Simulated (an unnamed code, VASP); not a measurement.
# TlCl in two plane-wave programs, part 2 of 2

Aim: how closely do two programs agree when they are given the same cell, functional and k mesh? The cell is generated by rule, not measured, and may not be a known phase. The cell is taken from a series of runs on this material, whose earlier steps may have relaxed, scaled, displaced or heated it; both programs get it as it stands.

VASP 6.6.1 and the unnamed code.

So far: Set-up; VASP: zone-centre phonons, PBEsol.

The structure was built from a prototype and need not be the compound's stable phase.

### Step 3. The unnamed code: zone-centre phonons, PBEsol

Level of this step: the unnamed code beside VASP: Kohn-Sham DFT, plane waves, PBEsol (unnamed code).

The unnamed code runs on its PAW soft_1 files.

The same cell, functional and mesh now go to the unnamed code, which takes its cutoff from its data sets.

Input file input.yaml:

```yaml
crystal:
  lattice:
    - [5.349471983, 0.0, 0.0]
    - [-2.6747359915, 4.6327786341, 0.0]
    - [0.0, 0.0, 6.2997996171]
  atoms:
    - { symbol: Tl, position: [0.3333333333, 0.6666666667, 0.25] }
    - { symbol: Tl, position: [0.6666666667, 0.3333333333, 0.75] }
    - { symbol: Cl, position: [0.6666666667, 0.3333333333, 0.25] }
    - { symbol: Cl, position: [0.3333333333, 0.6666666667, 0.75] }
kpoints:
  mp_grid: { grid: [9, 9, 6] }
hamiltonian:
  xc: pbesol
  pseudopotentials: { kind: paw, paw: { folder: soft_1 }, xc_functional: pbe }
scf:
  occupations: { method: fixed }
output:
  eigenvalues: true
phonons:
  method: dfpt
  qmesh: [3, 3, 2]
  temperatures: { t_max: 1000, t_step: 50 }
  qpath:
    path:
      - [[0.0, 0.0, 0.0], [0.5, 0.0, 0.0], [0.33333333, 0.33333333, 0.0], [0.0, 0.0, 0.0], [0.0, 0.0, 0.5], [0.5, 0.0, 0.5], [0.33333333, 0.33333333, 0.5], [0.0, 0.0, 0.5]]
      - [[0.5, 0.0, 0.5], [0.5, 0.0, 0.0]]
      - [[0.33333333, 0.33333333, 0.5], [0.33333333, 0.33333333, 0.0]]
    npoints: 10
  non_analytic_term:
    high_frequency_dielectric_tensor: [[3.3181, 0.0, 0.0], [0.0, 3.3181, 0.0], [0.0, 0.0, 3.9962]]
    born_effective_charges:
      - { species: Tl, tensor: [[1.475, 0.0, 0.0], [0.0, 1.475, 0.0], [0.0, 0.0, 1.9695]] }
      - { species: Tl, tensor: [[1.475, 0.0, 0.0], [0.0, 1.475, 0.0], [0.0, 0.0, 1.9695]] }
      - { species: Cl, tensor: [[-1.475, 0.0, 0.0], [0.0, -1.475, 0.0], [0.0, 0.0, -1.9695]] }
      - { species: Cl, tensor: [[-1.475, 0.0, 0.0], [0.0, -1.475, 0.0], [0.0, 0.0, -1.9695]] }
    source: "zone-centre run at this cell"
```

Command:

```console
$ dft run input.yaml --threads 4 --pin off --max-ram 10240MiB --backend cpu --events-out ev --progress --plain --runs-dir out
```

Numbers of over 12 decimals in the logs are rounded to 6 here.

The log of the run:

```text
Warning: phonons: the dynamical matrix that this run interpolates holds no multipole term above the dipole-dipole one, and a site of this crystal is no centre of inversion, so its interpolated transverse optical and acoustic branches and sound speeds can stay off near Gamma, and the density of states and the thermodynamics with them. What a run solves at a wave vector of phonons.qpoints, Gamma apart, where the deck admits one, is free of this, and under fd what a larger phonons.supercell samples
Engine: dft, aarch64-unknown-linux-gnu
Pseudopotentials: kind: paw
Pseudopotential: Tl, paw, valence charge 13, recommended cutoff 420 eV (normal), soft_1/Tl.paw
Pseudopotential: Cl, paw, valence charge 7, recommended cutoff 420 eV (normal), soft_1/Cl.paw
Functional definition: PBEsol
  exchange = pbesol_x
  correlation = pbesol_c
Crystal: 4 atoms, lattice volume = 156.127 Å³
Basis set: ecut = 420 eV, 3039 PW (Γ), exchange–correlation on 72×72×96 points (8 copies of the dense FFT grid, shifted against one another)
Bands: 24, of which v1, the nominal top of the filled ones, is band 20 counted from 1 (19 counted from 0)
Symmetry: 24 space group operations
k-points: 48 of 486
Non-local potential: Tl, projectors of the file, l = 0: 2, l = 1: 2, l = 2: 2, l = 3: 1
Non-local potential: Cl, projectors of the file, l = 0: 2, l = 1: 2, l = 2: 1
PAW form: soft (Blöchl's): semilocal exchange-correlation on the pseudo side does not see the compensation charge
PAW frozen core: Tl, regenerated for the run's functional, and the local potential with it (the file was generated under x = pbe(κ = 0.804, μ = 0.219515), c = pbe(β = 0.066725))
PAW frozen core: Cl, regenerated for the run's functional, and the local potential with it (the file was generated under x = pbe(κ = 0.804, μ = 0.219515), c = pbe(β = 0.066725))
PAW one-centre angular grid: Tl, 590 points (default); XC on 64 Gauss nodes
PAW one-centre angular grid: Cl, 110 points (default); XC on 64 Gauss nodes
Initial density: superposition of atomic densities (chi_scale 0.1, normalization cell, long waves kept (reshape's long-wave potential 0.00 eV rms))
Initial wavefunctions: pseudopotential atomic-orbital guess
Functional: x = pbesol(κ = 0.804, μ = 0.123457), c = pbesol(β = 0.046)
SCF iter   1: F=—  HF=-24721.758604 eV  |F-HF|=—  |Δ(HF+E_count)|=         —  Δρ=3.62e-2  dr2=3.76e0  ethr=3.10e-3  ⟨swp⟩=5.0  Hψ=4806  notcnv=0  defer=80
preconditioner: auto → Resta (q_TF=auto, 2.174 Å⁻¹)  ε∞=3.4  [insulator: Δε(μ)=2.477 eV  Ē_g=12.110 eV  n_scr=22 (ndim 8)  ℏωp=18.8 eV  f_vac=0.156  ε∞_Penn≈3.4]
SCF iter   2: F=—  HF=-24720.546779 eV  |F-HF|=—  |Δ(HF+E_count)|=    1.21e0  Δρ=8.98e-3  dr2=2.80e-1  ethr=3.10e-3  ⟨swp⟩=3.0  Hψ=2824  notcnv=0  defer=70
SCF iter   3: F=—  HF=-24720.460350 eV  |F-HF|=—  |Δ(HF+E_count)|=   8.64e-2  Δρ=4.26e-3  dr2=5.87e-2  ethr=7.00e-4  ⟨swp⟩=3.6  Hψ=2488  notcnv=0  defer=93
SCF iter   4: F=—  HF=-24720.454104 eV  |F-HF|=—  |Δ(HF+E_count)|=   6.25e-3  Δρ=9.26e-4  dr2=4.66e-3  ethr=1.47e-4  ⟨swp⟩=3.1  Hψ=2118  notcnv=0  defer=94
SCF iter   5: F=—  HF=-24720.458215 eV  |F-HF|=—  |Δ(HF+E_count)|=   4.11e-3  Δρ=4.12e-4  dr2=6.99e-4  ethr=1.17e-5  ⟨swp⟩=2.8  Hψ=1706  notcnv=0  defer=95
SCF iter   6: F=—  HF=-24720.460478 eV  |F-HF|=—  |Δ(HF+E_count)|=   2.26e-3  Δρ=9.15e-5  dr2=2.04e-5  ethr=1.75e-6  ⟨swp⟩=2.8  Hψ=1707  notcnv=0  defer=96
SCF iter   7: F=—  HF=-24720.460599 eV  |F-HF|=—  |Δ(HF+E_count)|=   1.21e-4  Δρ=2.17e-5  dr2=8.50e-7  ethr=5.09e-8  ⟨swp⟩=2.3  Hψ=2142  notcnv=0  defer=80
SCF iter   8: F=—  HF=-24720.460605 eV  |F-HF|=—  |Δ(HF+E_count)|=   6.04e-6  Δρ=4.60e-6  dr2=3.11e-8  ethr=2.13e-9  ⟨swp⟩=2.2  Hψ=2155  notcnv=0  defer=52
SCF iter   9: F=—  HF=-24720.460605 eV  |F-HF|=—  |Δ(HF+E_count)|=   1.05e-7  Δρ=6.88e-7  dr2=8.83e-10  ethr=7.77e-11  ⟨swp⟩=2.0  Hψ=2052  notcnv=0  defer=54
SCF iter  10: F=—  HF=-24720.460605 eV  |F-HF|=—  |Δ(HF+E_count)|=   3.15e-9  Δρ=1.24e-7  dr2=3.72e-11  ethr=2.21e-12  ⟨swp⟩=2.7  Hψ=2126  notcnv=0  defer=54
SCF iter  11: F=-24720.460605 eV  HF=-24720.460605 eV  |F-HF|=3.27e-11  |Δ(HF+E_count)|=  3.27e-10  Δρ=3.04e-8  dr2=1.43e-12  ethr=1.00e-12  ⟨swp⟩=10.2  Hψ=7404  notcnv=0
SCF 1 converged in 11 iterations: F = -24720.460605 eV  dr2 = 1.43e-12
  greatest PAW one-centre occupation: 0.967 electrons in one spin orbital (limit 2), on the Tl atom at site 1 (counted from 0), in its partial waves of l = 2
NSCF: frozen V_eff on 48 k-points
NSCF: frozen V_eff on 100 k-points
DFPT response loops at q = (0, 0, 0) (fractional): preconditioner auto → none (the input reference at scf.mixing.eps_inf says where Resta's filter doesn't serve); β = 0.50; Broyden in place of MSR1
NSCF: frozen V_eff on 200 k-points
DFPT response loops at q = (0, 0, -0.5) (fractional): mixed as the last ones told, above
NSCF: frozen V_eff on 360 k-points
DFPT response loops at q = (0, 0.333333, 0) (fractional): mixed as the last ones told, above
NSCF: frozen V_eff on 360 k-points
DFPT response loops at q = (0, 0.333333, -0.5) (fractional): mixed as the last ones told, above
NSCF: frozen V_eff on 360 k-points
DFPT response loops at q = (0.333333, 0.333333, 0) (fractional): mixed as the last ones told, above
NSCF: frozen V_eff on 360 k-points
DFPT response loops at q = (0.333333, 0.333333, -0.5) (fractional): mixed as the last ones told, above
SCF converged after 11 iterations
Free energy (F): -24720.460605 eV
Harris-Foulkes:  -24720.460605 eV  (|F-HF|=3.27e-11)
Internal energy: -24720.460605 eV  (E = F + TS)
E sigma→0 (E₀):  -24720.460605 eV
Fermi energy:    2.326664 eV
--- Per-component energies (eV) ---
  E_band       = -192.291334
  E_kinetic    = 834.294164
  E_local      = -3023.219467  (includes V_loc(G=0)·N_el)
  E_nonlocal   = 699.448674
  E_hartree    = 1129.523243
  E_xc         = -582.742995
  E_vxc        = -479.234535  (∫ρ·V_xc dr)
  E_paw        = -21355.143929  (= ΣΔE_a)
  E_vpaw       = -482.626770  (= ΣTr[D̂ρ^β])
  E_aug_tail   = 0.000135  (compensation charges beyond the density's cutoff)
  E_ewald      = -2422.853960
  E_core_change = 0.233530  (= ΣΔE_core)
  E_smearing   = -0.000000  (= −TS)
  E_closure    = -0.000000  (closes the sum)
  Σ components = -24720.460605   (vs F -24720.460605, Δ=0.00e0)
--- Band table (eV; the first three rows and the last of 48) ---
  k-point 0: bands = [... 16 lower, 0.0967, 0.4665, 0.5502, 0.5502, 6.8492, 6.8492, 7.2580, 7.2580]
  k-point 1: bands = [... 16 lower, 0.1322, 0.5263, 0.5263, 0.7821, 6.8037, 6.8037, 7.1595, 7.1595]
  k-point 2: bands = [... 16 lower, 0.4554, 0.4554, 0.9280, 1.3441, 6.7443, 6.7443, 6.7523, 6.9515]
  k-point 47: bands = [... 16 lower, 0.7433, 0.7433, 2.3267, 2.3267, 5.5273, 5.5273, 7.0653, 7.0653]
--- Phonons (Γ-DFPT): 4 representative perturbations + reference (Σ response iterations 12) ---
  ASR residual: 7.421e-5 → 0.000e0 eV/Å²; symmetrization residual: 1.650e-5 eV/Å²
  ASR residual per site (eV/Å²): 2.94e-5 2.94e-5 7.42e-5 7.42e-5
  Γ frequencies (cm⁻¹): 0.00 0.00 0.00 21.24 21.24 33.07 59.62 76.69 94.76 94.76 104.30 104.30
--- Phonons (arbitrary-q DFPT): 6 irreducible q on the 3×3×2 mesh ---
  q = [0.0000, 0.0000, 0.0000] (star 1, of the zone-centre solve; hermiticity 2.49e-5, symmetrization 1.39e-11): -0.00 -0.00 0.00 21.24 21.24 33.07 59.62 76.69 94.76 94.76 104.30 104.30
  q = [0.0000, 0.0000, -0.5000] (star 1, 4 solved perturbations in 296 linear systems a pass and spin channel, the states on 100 of 486 k-point pairs; hermiticity 1.51e-5, symmetrization 1.99e-10): 16.71 16.71 16.71 16.71 52.73 52.73 101.65 101.65 101.65 101.65 141.12 141.12
  q = [0.0000, 0.3333, 0.0000] (star 6, 6 solved perturbations on 180 of 486 k-point pairs; hermiticity 1.56e-5, symmetrization 2.23e-8): 3.51 16.92 21.72 30.22 43.68 51.37 65.72 76.24 80.79 90.80 114.38 142.70
  q = [0.0000, 0.3333, -0.5000] (star 6, 6 solved perturbations on 180 of 486 k-point pairs; hermiticity 1.92e-5, symmetrization 2.92e-7): 18.23 18.23 35.06 35.06 57.63 57.63 88.05 88.05 107.86 107.86 147.31 147.31
  q = [0.3333, 0.3333, 0.0000] (star 2, 4 solved perturbations in 512 linear systems a pass and spin channel, the states on 180 of 486 k-point pairs; hermiticity 1.68e-5, symmetrization 4.25e-6): 12.25 24.81 24.81 28.80 54.92 54.92 65.30 72.42 72.42 75.14 131.22 131.22
  q = [0.3333, 0.3333, -0.5000] (star 2, 4 solved perturbations in 512 linear systems a pass and spin channel, the states on 180 of 486 k-point pairs; hermiticity 1.72e-5, symmetrization 3.82e-6): 25.81 25.81 34.82 34.82 63.57 63.57 72.39 72.39 111.11 111.11 148.40 148.40
  sum rule: each row above includes the acoustic sum rule's correction from the zone centre's row sums; it moved no ω² by more than (0.75 cm⁻¹)²
  mesh force constants: q→R imaginary residual 0.00e0; ASR residual 7.421e-5 → 0.000e0 eV/Å²; symmetrization residual 6.661e-16 eV/Å²
  interpolated dispersion: 94 rows × 12 modes
  density of states and harmonic sums: on the 15×15×10 q-mesh, interpolated from the force constants of a 3×3×2 supercell (with the dipole–dipole term of supplied tensors)
  largest difference from the sums on the solved wave vectors: F 2.37e-2 eV, S 3.27e-5 and C_V 5.96e-6 eV/K
  zero-point energy: 0.051364 eV/cell   skipped modes (ω ≤ 0): 21, of them read as no rigid motion or as one in doubt: 18 (9.600e-2 modes/cell left out, lowest -6.35 cm⁻¹)   left out of the sums: 8.11e-3 of the cell's modes: C_V's classical limit lies that fraction below 3 k_B per atom; for a crystal, a wire or a layer, F and S can be off by more, and a phonons.interpolated_qmesh denser along its periods is the remedy for the sampling
```

Run time: 4.5 min. Hardware: 4 threads of Arm Neoverse V2, shared host; peak memory 1.8 GiB.

### Step 4. Comparison

Known differences besides the potentials themselves: fixed occupations in the unnamed code, narrow Gaussian smearing in VASP; VASP's run holds the zone centre alone; the cutoff is 420 eV in the unnamed code and 500 eV in VASP; the unnamed code makes its cores anew for this functional, VASP keeps those of its PBE data sets. Total energies have different zeros and are not compared.

Both answers:

```
                  quantity  unnamed  VASP  difference
optical mode 1 to 2 (cm⁻¹)    21.2   21.7        -0.4
     optical mode 3 (cm⁻¹)    33.1   34.0        -1.0
     optical mode 4 (cm⁻¹)    59.6   60.1     -0.73 %
     optical mode 5 (cm⁻¹)    76.7   76.4     +0.41 %
optical mode 6 to 7 (cm⁻¹)    94.8   95.4     -0.62 %
optical mode 8 to 9 (cm⁻¹)   104.3  104.8     -0.49 %
```

Modes are paired by rising frequency, not by their patterns, so a pair may set unlike modes beside each other; they are those without the splitting of longitudinal modes.

### Step 5. Summary of results

* r.m.s. difference of the optical zone-centre modes, each program's sorted by frequency (zone-centre phonons, PBEsol): 0.56 cm⁻¹
* difference in optical mode 4 (zone-centre phonons, PBEsol): -0.7 %

In words: The r.m.s. difference of the optical zone-centre modes, each program's sorted by frequency is 0.56 cm⁻¹ (zone-centre phonons, PBEsol). Among the rows given in per cent, the largest difference of the zone-centre phonons, PBEsol pair is in optical mode 4, -0.7 %. Such differences can come from data sets, numerical settings and the points named under the comparisons, not from the functional's error against experiment.

[Lines on the potential files, build, host, timing and source positions are cut from VASP's logs without a mark.]

[Logs are printed without paths, hosts, clocks, repeated set-up lines and the standing remarks that a program may print on its own settings, such as how far it seeks lower states.]

[Hosts, paths, dates, database ids (printed as entryN), source tags and the programs' standing remarks are cut or masked in the printed files.]

[VASP runs that did not converge can be left out without a line of their own.]
